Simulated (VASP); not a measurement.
Consider the following.

```
CELL_PARAMETERS angstrom
      0.00000     2.57392     2.54958
      2.55413     0.00000     2.54958
      2.55413     2.57392     0.00000
ATOMIC_POSITIONS crystal
  Sr 0.00000 0.00000 0.00000
  O  0.49602 0.50398 0.50398
```

Calculation: PBE GGA, VASP's PBE PAW potentials (set 64) (plane waves; VASP). Settings: 520 eV cut-off, 8×8×8 Γ-centred mesh, Gaussian smearing of 0.050 eV, potentials Sr_sv O.

Give the stress tensor in GPa (positive for a compressed cell).

```
5.15  0.00  0.00
0.00  3.93  0.00
0.00  0.00  5.37
```
The pressure is its mean diagonal, 4.82 GPa.

The compound is SrO in the rock salt structure. The cell was not relaxed at this level, atoms are displaced from their ideal sites.
